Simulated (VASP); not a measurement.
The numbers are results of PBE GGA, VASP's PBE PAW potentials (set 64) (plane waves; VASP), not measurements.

A VASP calculation is set up with these files.

POSCAR:
```
GdN
3.5213920
  0.0000000000   0.7071067351   0.7071067351
  0.7071067351   0.0000000000   0.7071067351
  0.7071067351   0.7071067351   0.0000000000
Gd N
1 1
direct
 -0.0150602410  -0.0150602410   0.0150602410
  0.5000000000   0.5000000000   0.5000000000
```

**INCAR**
```
SYSTEM = GdN
PREC = Accurate; ENCUT = 600; LREAL = F
LASPH = T
EDIFF = 1E-7; NELM = 100; ALGO = Normal
LMAXMIX = 6
ISMEAR = 1; SIGMA = 0.1
GGA = PE
ISIF = 2
LWAVE = F; LCHARG = F
```

**KPOINTS**
```
Automatic mesh
0
Gamma
12 12 12
0 0 0
```

POTCAR, in this order: Gd_3 N (PBE.64 set). Program: vasp_std.

The 4f electrons are frozen in the core of the lanthanide potential, so 4f levels, which can set the real gap, and their magnetism are missing.

**Question.** What does the run give for the energy per atom (σ→0), largest force, band gap (on the k-mesh)?

**Answer.** 
The energy per atom (σ→0) is -8.083 eV/atom and the band gap (on the k-mesh) is none (metal, semimetal or under 0.01 eV). The largest force is 0.067 eV/Å.

File OSZICAR:
```
...
DAV:   8    -0.161725175414E+02   -0.48238E-02   -0.14397E-01  4069   0.403E+00    0.650E+00
DAV:   9    -0.161651658379E+02    0.73517E-02   -0.28705E-02  4429   0.129E+00    0.494E-01
DAV:  10    -0.161653958702E+02   -0.23003E-03   -0.73799E-04  4802   0.264E-01    0.345E-01
DAV:  11    -0.161653969040E+02   -0.10339E-05   -0.12127E-04  4726   0.891E-02    0.178E-02
DAV:  12    -0.161653973877E+02   -0.48366E-06   -0.65103E-06  4537   0.224E-02    0.126E-02
DAV:  13    -0.161653972865E+02    0.10113E-06   -0.13823E-06  4869   0.891E-03    0.452E-03
DAV:  14    -0.161653973424E+02   -0.55843E-07   -0.50764E-08  2855   0.246E-03
   1 F= -.16165397E+02 E0= -.16165410E+02  d E =0.378696E-04
```

The compound is GdN in the rock salt structure. This cell was strained or had an atom moved on purpose.
